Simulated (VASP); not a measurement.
## OsCl4: single point with PBE

Slab: OsCl4, a slab with vacuum.

```
Cl Os
1.0
     3.58572    0.00000    0.00000
     0.07578    5.66224    0.00000
     0.00000    0.00000   14.38651
Cl Os
4 1
Cartesian
  1.5984 0.8075 2.0015
  1.6857 4.1203 4.0478
  3.5402 1.1707 4.5429
  0.1389 4.0405 1.3418
  3.4809 5.2862 2.9919
```

The cell was built by a generator and needn't be a form met in nature.

- Program: VASP 6.6.1
- Task: single point
- Functional: PBE
- Potentials or basis: VASP PAW PBE potentials, release 64 (Cl, Os)
- Cutoff: 520 eV
- k mesh: 4 × 3 × 1
- Occupations: fermi-dirac, width 0.1 eV
- Spin: no spin polarisation

```yaml
Largest_force: 4.721 eV/Å
Band_gap_on_the_k_mesh: none (metal or under the smearing width)
```

Forces in eV/Å, atoms in the order of the input:
```
Cl   0.620  0.614 -0.529
Cl   0.291 -0.024  0.082
Cl  -0.218  1.106  1.561
Cl  -0.154 -3.035 -3.612
Os  -0.539  1.339  2.499
```

Levels at points of the mesh, in eV from the Fermi level:
```csv
k point,band 14,band 15,band 16,band 17,band 18,band 19,band 20,band 21,band 22,band 23
"(0.00, 0.00, 0.00)",-2.23,-1.92,-1.80,-1.56,-0.03,0.19,2.29,3.27,4.83,5.58
"(0.50, 0.00, 0.00)",-3.13,-2.51,-2.13,-1.11,-0.05,0.05,2.16,2.93,7.14,7.44
```

It took 44 s on 1 thread of Intel(R) Xeon(R) 6975P-C (Granite Rapids), on a shared host, peak memory 0.36 GiB.

Caveat: the k mesh is coarse (spacing up to 0.44 Å⁻¹), so the values aren't converged. Spin-orbit coupling is left out, which matters for the levels of Os.
